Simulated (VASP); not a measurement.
Level of theory: r2SCAN meta-GGA, VASP's PBE PAW potentials (set 64) (plane waves; VASP).

VASP ran on this input.

**INCAR**
```
ALGO  =  Normal
EDIFF  =  1E-7
EDIFFG  =  -0.01
ENCUT  =  480
IBRION  =  2
ISIF  =  3
ISMEAR  =  0
LASPH  =  .TRUE.
LCHARG  =  .FALSE.
LMAXMIX  =  4
LMIXTAU  =  .TRUE.
LREAL  =  .FALSE.
LWAVE  =  .FALSE.
METAGGA  =  R2SCAN
NELM  =  100
NSW  =  40
PREC  =  Accurate
PSTRESS  =  100
SIGMA  =  0.05
SYSTEM  =  GaSb
```

File POSCAR:
```
GaSb
1
   -0.0000000000     3.0635876920     3.0635876920
    3.0635876920     0.0000000000     3.0635876920
    3.0635876920     3.0635876920    -0.0000000000
Ga Sb
1 1
Direct
  0.0000000000   0.0000000000   0.0000000000
  0.2500000000   0.2500000000   0.2500000000
```

### KPOINTS
```
Automatic mesh
0
Gamma
8 8 8
0 0 0
```

POTCAR, in this order: Ga_d Sb (PBE.64 set). Program: vasp_std.

Energy and stress use the plane-wave basis of the starting cell.

Q: Predict the energy per atom (σ→0), volume per atom.

A: 
```
Item                             Value
---------------------  ---------------
energy per atom (σ→0)  -18.700 eV/atom
volume per atom          25.21 Å³/atom
```

OSZICAR:
```
...
DAV:   6    -0.374009608714E+02    0.21420E-05   -0.20669E-06   779   0.150E-02    0.902E-04
DAV:   7    -0.374009605447E+02    0.32677E-06   -0.23550E-06   754   0.165E-02    0.823E-04
DAV:   8    -0.374009612697E+02   -0.72501E-06   -0.13567E-07   616   0.406E-03    0.462E-04
DAV:   9    -0.374009607628E+02    0.50684E-06   -0.13042E-08   382   0.158E-03    0.125E-04
DAV:  10    -0.374009610076E+02   -0.24481E-06   -0.11860E-08   377   0.189E-03    0.913E-05
DAV:  11    -0.374009608844E+02    0.12322E-06   -0.13959E-09   377   0.443E-04    0.736E-05
DAV:  12    -0.374009609212E+02   -0.36752E-07   -0.18581E-10   377   0.160E-04
   4 F= -.34254471E+02 E0= -.34254471E+02  d E =-.243430E+00
```

The compound is GaSb in the zinc blende structure. This run relaxes it under an external pressure of 10 GPa. Symmetry was kept, so distortions that lower it aren't found.
